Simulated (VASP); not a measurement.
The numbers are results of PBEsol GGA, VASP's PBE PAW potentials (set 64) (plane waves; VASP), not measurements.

The input files of a VASP run:

**POSCAR**
```
MgSe
1
    0.0000000000     2.7238145580     2.7238145580
    2.7238145580    -0.0000000000     2.7238145580
    2.7238145580     2.7238145580     0.0000000000
Mg Se
1 1
Direct
  0.0000000000   0.0000000000   0.0000000000
  0.5000000000   0.5000000000   0.5000000000
```

KPOINTS:
```
Automatic mesh
0
Gamma
8 8 8
0 0 0
```

**INCAR**
```
SYSTEM  =  MgSe
PREC  =  Accurate; ENCUT  =  400; LREAL  =  .FALSE.
LASPH  =  .TRUE.
EDIFF  =  1E-6; NELM  =  100; ALGO  =  Normal
LMAXMIX  =  4
ISMEAR  =  0; SIGMA  =  0.05
GGA  =  PS
IBRION  =  2; NSW  =  60; ISIF  =  3
EDIFFG  =  -0.01
LWAVE  =  .FALSE.; LCHARG  =  .FALSE.
```

POTCAR, in this order: Mg Se (PBE.64 set). Program: vasp_std.

What VASP printed:

OSZICAR:
```
       N       E                     dE             d eps       ncg     rms          rms(c)
DAV:   1     0.180471550763E+02    0.18047E+02   -0.30983E+03   480   0.630E+02
DAV:   2    -0.765606771723E+01   -0.25703E+02   -0.24540E+02   624   0.922E+01
DAV:   3    -0.840243866701E+01   -0.74637E+00   -0.74637E+00   560   0.216E+01
DAV:   4    -0.840483916013E+01   -0.24005E-02   -0.24005E-02   736   0.139E+00
DAV:   5    -0.840484103789E+01   -0.18778E-05   -0.18778E-05   568   0.279E-02    0.293E+00
DAV:   6    -0.815355005760E+01    0.25129E+00   -0.51576E-01   496   0.332E+00    0.185E+00
DAV:   7    -0.810766996961E+01    0.45880E-01   -0.21084E-01   608   0.222E+00    0.882E-01
DAV:   8    -0.810537516277E+01    0.22948E-02   -0.71524E-03   568   0.581E-01    0.194E-01
DAV:   9    -0.810534135300E+01    0.33810E-04   -0.11148E-04   560   0.757E-02    0.119E-01
DAV:  10    -0.810533869312E+01    0.26599E-05   -0.10070E-04   576   0.508E-02    0.206E-02
DAV:  11    -0.810533714331E+01    0.15498E-05   -0.66443E-06   560   0.141E-02    0.615E-03
DAV:  12    -0.810533718530E+01   -0.41991E-07   -0.33785E-07   288   0.382E-03
   1 F= -.81053372E+01 E0= -.81053372E+01  d E =-.810534E+01
```

**OUTCAR**
```
------------------------ aborting loop because EDIFF is reached ----------------------------------------
  FORCE on cell =-STRESS in cart. coord.  units (eV):
  Direction    XX          YY          ZZ          XY          YZ          ZX
  --------------------------------------------------------------------------------------
  Total        0.0001287      0.0001287      0.0001287     -0.0000000      0.0000000      0.0000000
  in kB        0.0051017      0.0051017      0.0051017     -0.0000000      0.0000000      0.0000000
  external PRESSURE =       0.0051017 kB  Pullay stress =       0.0000000 kB
  volume of cell :       40.42
      direct lattice vectors                 reciprocal lattice vectors
     0.000000000  2.723814558  2.723814558    -0.183566094  0.183566094  0.183566094
     2.723814558  0.000000000  2.723814558     0.183566094 -0.183566094  0.183566094
     2.723814558  2.723814558  0.000000000     0.183566094  0.183566094 -0.183566094
 POSITION                                       TOTAL-FORCE (eV/Angst)
 -----------------------------------------------------------------------------------
      0.00000      0.00000      0.00000        -0.000000     -0.000000     -0.000000
      2.72381      2.72381      2.72381         0.000000      0.000000      0.000000
 -----------------------------------------------------------------------------------
    total drift:                                0.000000      0.000000      0.000000
  FREE ENERGIE OF THE ION-ELECTRON SYSTEM (eV)
  ---------------------------------------------------
  free  energy   TOTEN  =        -8.1053371853 eV

  energy  without entropy=       -8.1053371853  energy(sigma->0) =       -8.10533719

 reached required accuracy - stopping structural energy minimisation
```
(Selected blocks of OUTCAR.)

The structure was generated: MgSe was put into the rock salt type (Fm-3m), which need not be its known phase. It was relaxed first, which changed the volume by -10 %. The start is the result of an earlier pass.
